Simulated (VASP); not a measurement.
# Si (a cell with a defect) in VASP: further runs

Si (a cell with a defect) is run at these levels: PBE; tasks: single point.

Everything below comes from runs of VASP 6.6.1. Logs are shortened: lines on timing, memory, paths and dates and some standing lists are left out, and cuts for length are marked.

## 1. The cell of the first run

The cell holds a defect, 17 atoms: a = 7.679 Å, b = 7.679 Å, c = 7.679 Å, α = 60.00°, β = 60.00°, γ = 60.00°.

## 2. Single point, PBE

Input file INCAR:

```
SYSTEM = Si
PREC = Accurate
ENCUT = 520
EDIFF = 1E-7
ISMEAR = -1
SIGMA = 0.02
LREAL = Auto
LASPH = .TRUE.
NELM = 80
ALGO = Normal
ISIF = 2
LWAVE = .FALSE.
LCHARG = .FALSE.
GGA = PE
NBANDS = 48
```

Input file KPOINTS:

```
regular mesh
0
G
  2 2 2
  0 0 0
```

Input file POSCAR:

```
Si
1.0
    0.0000000000      5.4300000000      5.4300000000
    5.4300000000      0.0000000000      5.4300000000
    5.4300000000      5.4300000000      0.0000000000
Si
17
Direct
   -0.0120257827      0.0514180479      0.0051565378
    0.0911141805      0.1184254144      0.1860497238
   -0.0554972376     -0.0068416206      0.5529558011
    0.1224769797      0.1310405157      0.6281860037
    0.0335727440      0.5058563536      0.0246224678
    0.1711602210      0.6567587477      0.0972744015
    0.0382780847      0.5003591160      0.4813720074
    0.0624401473      0.6254235727      0.6774309392
    0.4800552486     -0.0165009208      0.0432596685
    0.5972467772      0.1455524862      0.1564364641
    0.4698342541      0.0150828729      0.5240699816
    0.5879373849      0.1043093923      0.6710865562
    0.5505524862      0.4973664825     -0.0171823204
    0.6374677716      0.5961049724      0.1773204420
    0.4623020258      0.4842357274      0.5835359116
    0.6218324125      0.6431583794      0.6289042357
    0.7944659300      0.7491804788      0.2546316759
```

Potentials or basis: VASP PAW PBE potentials, release 64 (Si).

Started as:

```
> cat potpaw_PBE.64/Si/POTCAR > POTCAR
> mpirun -np 1 vasp_std > vasp.out
```

OUTCAR:

```text
SYSTEM = Si
   PREC = Accurate
   ENCUT = 520
   EDIFF = 1E-7
   ISMEAR = -1
   LREAL = Auto
   LASPH = .TRUE.
   NELM = 80
   ISIF = 2
   GGA = PE

 ion  position               nearest neighbor table
   1  0.988  0.051  0.005-   2 2.25   4 2.39  10 2.46   6 2.50  17 2.72
   2  0.091  0.118  0.186-   1 2.25   3 2.31   9 2.44   5 2.48
   3  0.945  0.993  0.553-  12 2.24   8 2.31   2 2.31   4 2.48
   4  0.122  0.131  0.628-  11 2.18   7 2.33   1 2.39   3 2.48
   5  0.034  0.506  0.025-   8 2.27   6 2.29   2 2.48  14 2.50  17 2.57
   6  0.171  0.657  0.097-   5 2.29  17 2.38  13 2.39   7 2.42   1 2.50
   7  0.038  0.500  0.481-   8 2.26   4 2.33   6 2.42  17 2.56  16 2.61
   8  0.062  0.625  0.677-   7 2.26   5 2.27   3 2.31  15 2.52
   9  0.480  0.983  0.043-  12 2.34  14 2.44   2 2.44  10 2.47  17 2.89
  10  0.597  0.146  0.156-  13 2.26  11 2.31   1 2.46   9 2.47  17 2.52
  11  0.470  0.015  0.524-   4 2.18  12 2.23  10 2.31  16 2.34  17 2.94
  12  0.588  0.104  0.671-  11 2.23   3 2.24   9 2.34  15 2.40
  13  0.551  0.497  0.983-  16 2.24  10 2.26   6 2.39  14 2.43
  14  0.637  0.596  0.177-  13 2.43   9 2.44  17 2.45   5 2.50  15 2.56
  15  0.462  0.484  0.584-  16 2.34  12 2.40   8 2.52  14 2.56
  16  0.622  0.643  0.629-  13 2.24  15 2.34  11 2.34  17 2.37   7 2.61
  17  0.794  0.749  0.255-  16 2.37   6 2.38  14 2.45  10 2.52   7 2.56   5 2.57   1 2.72   9 2.89
                            11 2.94

  LATTYP: Found a face centered cubic cell.
 ALAT       =    10.8600000000

  Lattice vectors:

 A1 = (   0.0000000000,   5.4300000000,   5.4300000000)
 A2 = (   5.4300000000,   0.0000000000,   5.4300000000)
 A3 = (   5.4300000000,   5.4300000000,   0.0000000000)

Analysis of symmetry for initial positions (statically):
=====================================================================
 Subroutine PRICEL returns:
 Original cell was already a primitive cell.

 Routine SETGRP: Setting up the symmetry group for a
 face centered cubic supercell.

 Subroutine GETGRP returns: Found  1 space group operations
 (whereof  1 operations were pure point group operations)
 out of a pool of 48 trial point group operations.

The static configuration has the point symmetry C_1 .

Analysis of symmetry for dynamics (positions and initial velocities):
=====================================================================
 Subroutine PRICEL returns:
 Original cell was already a primitive cell.

 Routine SETGRP: Setting up the symmetry group for a
 face centered cubic supercell.

 Subroutine GETGRP returns: Found  1 space group operations
 (whereof  1 operations were pure point group operations)
 out of a pool of 48 trial point group operations.

[... 122 lines left out ...]
   TEBEG  =    0.0;   TEEND  =   0.0 temperature during run
   PSTRESS=    0.0 pullay stress
   NELECT =      68.0000    total number of electrons
   NUPDOWN=      -1.0000    fix difference up-down
   EMIN   =  10.00;   EMAX   =-10.00  energy-range for DOS
   EFERMI =   0.00;   METHOD = LEGACY
   ISMEAR =    -1;   SIGMA  =   0.02  broadening in eV -4-tet -1-fermi 0-gaus
   EFERMI_NEDOS =   21; number of points for ismear=-14 and -15
   IALGO  =     38    algorithm
   IMIX   =      4    mixing-type and parameters
     AMIX     =   0.40;   BMIX     =  1.00
     AMIX_MAG =   1.60;   BMIX_MAG =  1.00
  volume/ion in A,a.u.               =      18.84       127.11
  Fermi-wavevector in a.u.,A,eV,Ry     =   0.976715  1.845724 12.979587  0.953973
  Thomas-Fermi vector in A             =   2.107356
   LORBIT       =      0    0 simple, 1 ext, 2 COOP (PROOUT), +10 PAW based schemes
   GGA     = PE    functional components
   LHFCALC =     F    Hartree Fock is set to
   AEXX    =    0.0000 exact exchange contribution
   IVDW    =     0    specifies the selected vdW correction
   LEPSILON=     F    determine dielectric tensor
   LRPA    =     F    only Hartree local field effects (RPA)
 non-spin polarized calculation
  energy-cutoff  :      520.00
  volume of cell :      320.21
 maximum number of plane-waves:      8646
 NGX is ok and might be reduce to    60
   NGX = 29   NGY = 29   NGZ = 29

 number of electron      68.0000000 magnetization

 Free energy of the ion-electron system (eV)
  ---------------------------------------------------
  ext. energy  EPLUGINS =         0.00000000
  ---------------------------------------------------
  free energy    TOTEN  =       -86.22735962 eV

  energy without entropy =      -86.21430270  energy(sigma->0) =      -86.22083116

 E-fermi :   6.7975     XC(G=0):  -9.7175

 val. band max:        6.7891789114   @ k =   0.5000   0.0000   0.5000
 cond. band min:       6.8077871370   @ k =   0.0000   0.0000   0.0000
 fundamental gap:      0.0186082256
 Fermi energy:         6.7974570824

 k-point     1 :       0.0000    0.0000    0.0000
  band No.  band energies     occupation
      1      -6.2332      2.00000
      2      -4.0518      2.00000
      3      -3.6787      2.00000
      4      -3.3993      2.00000
      5      -3.3075      2.00000
      6      -2.7425      2.00000
[... 381 lines left out ...]
     45      10.1887      0.00000
     46      10.2352      0.00000
 [bands above 46 left out]

------------------------ aborting loop because EDIFF is reached ----------------------------------------

  FORCE on cell =-STRESS in cart. coord.  units (eV):
  Direction    XX          YY          ZZ          XY          YZ          ZX
  --------------------------------------------------------------------------------------
  -------------------------------------------------------------------------------------
  Total       10.0585416     11.3285463      6.3089977      3.5887532     -0.2096891     -0.3811755
  in kB       50.3287464     56.6833204     31.5675929     17.9566243     -1.0491966     -1.9072431
  external PRESSURE =      46.1932199 kB  Pullay stress =       0.0000000 kB

 VOLUME and BASIS-vectors are now :
 -----------------------------------------------------------------------------
  energy-cutoff  :      520.00
  volume of cell :      320.21
      direct lattice vectors                 reciprocal lattice vectors
     0.000000000  5.430000000  5.430000000    -0.092081031  0.092081031  0.092081031
     5.430000000  0.000000000  5.430000000     0.092081031 -0.092081031  0.092081031
     5.430000000  5.430000000  0.000000000     0.092081031  0.092081031 -0.092081031

 POSITION                                       TOTAL-FORCE (eV/Angst)
 -----------------------------------------------------------------------------------
      0.30720      5.39270      5.64390        -0.786351     -0.616391     -0.788830
      1.65330      1.50500      1.13780        -0.031227      0.341357      1.803887
      8.39540      8.13120     10.52150        -0.135045      1.045508      1.311269
      4.12260      4.07610      1.37660         1.178454     -1.279490     -1.832035
      2.88050      0.31600      2.92910        -0.433456      0.052314     -1.867684
      4.09440      1.45760      4.49560         0.450232      0.412358      0.773131
[... 9 lines left out ...]
      6.90730      6.79150      6.86890        -0.849624      0.098996      0.198523
      5.45070      5.69660      8.38200         0.085526     -0.615482     -0.154993
 -----------------------------------------------------------------------------------
    total drift:                                0.004075      0.003486     -0.000487

  FREE ENERGIE OF THE ION-ELECTRON SYSTEM (eV)
  ---------------------------------------------------
  free  energy   TOTEN  =       -86.2273596214 eV

  energy  without entropy=      -86.2143026995  energy(sigma->0) =      -86.22083116
```

It took 7.1 min on 1 thread of AMD EPYC 7R43 (Zen 3), shared host; peak memory 0.42 GiB.

Results:

* Free energy: -86.2274 eV
* Pressure: 4.6 GPa
* Largest force: 2.526 eV/Å
* Band gap on the k mesh: zero (band 34 reaches 6.82 eV, above the bottom of band 35 at 6.52 eV)

Forces on the atoms (eV/Å):
```
Si  -0.786 -0.616 -0.789
Si  -0.031  0.341  1.804
Si  -0.135  1.046  1.311
Si   1.178 -1.279 -1.832
Si  -0.433  0.052 -1.868
Si   0.450  0.412  0.773
Si   0.021 -0.514 -0.426
Si  -0.614  0.932  1.077
Si   0.386  0.282 -0.403
Si  -1.529 -0.116 -0.286
Si  -1.078  0.670  0.431
Si   2.038 -0.077  0.341
Si   1.444  0.713  0.202
Si   0.578 -0.114 -0.325
Si  -0.726 -1.215 -0.056
Si  -0.850  0.099  0.199
Si   0.086 -0.615 -0.155
```

Stress tensor (GPa, compression positive):
```
 5.03  1.80 -0.19
 1.80  5.67 -0.10
-0.19 -0.10  3.16
```

Caveat: the k points lie up to 0.50 Å⁻¹ apart.

## 3. Single point, PBE

Input file INCAR:

```
SYSTEM = Si
PREC = Accurate
ENCUT = 520
EDIFF = 1E-7
ISMEAR = -1
SIGMA = 0.02
LREAL = Auto
LASPH = .True.
NELM = 100
ALGO = Normal
ISIF = 2
LWAVE = .False.
LCHARG = .False.
GGA = PE
NBANDS = 48
```

Input file KPOINTS:

```
Automatic mesh
0
Gamma
  2 2 2
  0 0 0
```

Input file POSCAR:

```
Si
1.0
    0.0000000000      5.4300000000      5.4300000000
    5.4300000000      0.0000000000      5.4300000000
    5.4300000000      5.4300000000      0.0000000000
Si
17
Direct
    0.0006629834      0.0189686924     -0.0303867403
    0.0453591160      0.1044014733      0.1966114180
   -0.0445119705     -0.0217311234      0.5684898711
    0.1193093923      0.1219981584      0.6133977901
   -0.0594475138      0.4763167587      0.0436464088
    0.1016022099      0.6428729282      0.1027071823
    0.0056169429      0.4920257827      0.4992817680
    0.0822744015      0.6149447514      0.6770810313
    0.4113443831     -0.0098342541      0.1116574586
    0.6119613260      0.1357366483      0.0947605893
    0.4999447514      0.0098158379      0.5335174954
    0.5694198895      0.1062523020      0.7293278085
    0.4738397790      0.4908379374      0.0386464088
    0.5453406998      0.6325414365      0.1999263352
    0.4539134438      0.4735635359      0.5690331492
    0.6012523020      0.6205156538      0.6616022099
    0.7348526703      0.7312430939      0.2960865562
```

Potentials or basis: VASP PAW PBE potentials, release 64 (Si).

Started as:

```
> cat potpaw_PBE.64/Si/POTCAR > POTCAR
> mpirun -np 1 vasp_std > vasp.out
```

OUTCAR:

```text
SYSTEM = Si
   PREC = Accurate
   ENCUT = 520
   EDIFF = 1E-7
   ISMEAR = -1
   LREAL = Auto
   LASPH = .True.
   NELM = 100
   ISIF = 2
   GGA = PE

 ion  position               nearest neighbor table
   1  0.001  0.019  0.970-   4 2.24   2 2.36   6 2.36  10 2.44  17 3.03
   2  0.045  0.104  0.197-   9 2.32   5 2.34   3 2.35   1 2.36
   3  0.955  0.978  0.568-   4 2.26   8 2.28   2 2.35  12 2.43
   4  0.119  0.122  0.613-   1 2.24   3 2.26   7 2.32  11 2.42
   5  0.941  0.476  0.044-   8 2.31   2 2.34   6 2.47  14 2.50  17 2.78
   6  0.102  0.643  0.103-  17 2.35   1 2.36  13 2.37   5 2.47   7 2.50
   7  0.006  0.492  0.499-   4 2.32   8 2.40   6 2.50  16 2.54  17 2.59
   8  0.082  0.615  0.677-   3 2.28   5 2.31  15 2.33   7 2.40
   9  0.411  0.990  0.112-  10 2.24  14 2.25   2 2.32  12 2.41  17 2.81
  10  0.612  0.136  0.095-   9 2.24  13 2.27   1 2.44  17 2.58  11 2.78  12 3.11
  11  0.500  0.010  0.534-  12 2.32   4 2.42  16 2.45  10 2.78  17 2.81
  12  0.569  0.106  0.729-  15 2.32  11 2.32   9 2.41   3 2.43  10 3.11
  13  0.474  0.491  0.039-  10 2.27  16 2.36   6 2.37  14 2.38
  14  0.545  0.633  0.200-   9 2.25  15 2.33  13 2.38  17 2.44   5 2.50
[... 210 lines left out ...]
      1      -6.1740      2.00000
      2      -3.8713      2.00000
      3      -3.7355      2.00000
      4      -3.4666      2.00000
      5      -3.3088      2.00000
      6      -2.6565      2.00000
[... 381 lines left out ...]
     45      10.2462      0.00000
     46      10.2894      0.00000
 [bands above 46 left out]

------------------------ aborting loop because EDIFF is reached ----------------------------------------

  FORCE on cell =-STRESS in cart. coord.  units (eV):
  Direction    XX          YY          ZZ          XY          YZ          ZX
  --------------------------------------------------------------------------------------
  -------------------------------------------------------------------------------------
  Total        8.0292285      8.8408842      8.6303679      0.3582231     -1.9829278      3.5502965
  in kB       40.1749105     44.2360971     43.1827613      1.7923988     -9.9217438     17.7642028
  external PRESSURE =      42.5312563 kB  Pullay stress =       0.0000000 kB

 VOLUME and BASIS-vectors are now :
 -----------------------------------------------------------------------------
  energy-cutoff  :      520.00
  volume of cell :      320.21
      direct lattice vectors                 reciprocal lattice vectors
     0.000000000  5.430000000  5.430000000    -0.092081031  0.092081031  0.092081031
     5.430000000  0.000000000  5.430000000     0.092081031 -0.092081031  0.092081031
     5.430000000  5.430000000  0.000000000     0.092081031  0.092081031 -0.092081031

 POSITION                                       TOTAL-FORCE (eV/Angst)
 -----------------------------------------------------------------------------------
      5.36800      5.26860      0.10660         0.945590      0.391664     -1.159423
      1.63450      1.31390      0.81320         0.030838     -0.458834      0.337581
      8.39890      8.27520     10.50030         0.411311     -1.046011     -0.622348
      3.99320      3.97860      1.31030        -0.308564      0.569919      1.536901
      2.82340      5.34420      7.69360         0.915712     -0.049611      0.062129
      4.04850      1.10940      4.04250        -0.335256      0.567776     -0.388267
[... 9 lines left out ...]
      6.96190      6.85730      6.63420         0.176619      0.330401     -0.214755
      5.57840      5.59800      7.96090         0.240700     -0.547724      0.452157
 -----------------------------------------------------------------------------------
    total drift:                                0.001031      0.000081     -0.001899

  FREE ENERGIE OF THE ION-ELECTRON SYSTEM (eV)
  ---------------------------------------------------
  free  energy   TOTEN  =       -86.2783364207 eV

  energy  without entropy=      -86.2740583150  energy(sigma->0) =      -86.27619737
```

Run time: 7.1 min. Hardware: 1 thread of AMD EPYC 7R43 (Zen 3), shared host; peak memory 0.42 GiB.

Results:

```
Free energy            : -86.2783 eV
Pressure               : 4.3 GPa
Largest force          : 2.242 eV/Å
Band gap on the k mesh : zero (band 34 reaches 7.09 eV, above the bottom of band 35 at 6.62 eV)
```

Forces on the atoms (eV/Å):
```
Si   0.946  0.392 -1.159
Si   0.031 -0.459  0.338
Si   0.411 -1.046 -0.622
Si  -0.309  0.570  1.537
Si   0.916 -0.050  0.062
Si  -0.335  0.568 -0.388
Si   0.573 -0.321  0.034
Si  -0.907  0.103 -0.471
Si  -0.613 -1.363  0.345
Si   0.676  2.128  0.204
Si  -1.023 -1.085 -0.422
Si  -0.355  0.261  0.095
Si   0.588 -0.556  0.434
Si  -1.741  0.723 -0.514
Si   0.724  0.353  0.291
Si   0.177  0.330 -0.215
Si   0.241 -0.548  0.452
```

Stress tensor (GPa, compression positive):
```
 4.02  0.18  1.78
 0.18  4.42 -0.99
 1.78 -0.99  4.32
```

Levels at points of the mesh, in eV from the Fermi level:
```
           k point  band 30  band 31  band 32  band 33  band 34  band 35  band 36  band 37  band 38  band 39
(0.00, 0.00, 0.00)    -1.41    -0.95    -0.69    -0.64    -0.35    -0.23    -0.06     0.04     0.28     0.30
(0.50, 0.00, 0.00)    -1.61    -1.37    -1.29    -0.87    -0.44     0.25     0.48     0.80     0.94     1.00
(0.00, 0.50, 0.00)    -1.57    -1.32    -1.25    -1.10    -0.24     0.15     0.64     0.81     0.95     1.10
(0.00, 0.00, 0.50)    -1.45    -1.30    -1.27    -1.09    -0.34     0.16     0.68     0.88     1.03     1.10
(0.50, 0.50, 0.50)    -1.52    -1.35    -1.12    -0.85    -0.28     0.18     0.49     0.74     0.94     1.02
(0.50, 0.50, 0.00)    -1.95    -1.87    -1.41    -0.70    -0.05     0.66     0.76     0.88     1.12     1.77
(0.00, 0.50, 0.50)    -1.87    -1.78    -1.65    -0.84     0.14     0.66     0.89     1.01     1.15     1.80
(0.50, 0.00, 0.50)    -1.97    -1.81    -1.50    -0.70     0.24     0.72     0.83     0.97     1.22     1.55
```

Caveat: the k points lie up to 0.50 Å⁻¹ apart.

(Part 1 of 3 ends here.)
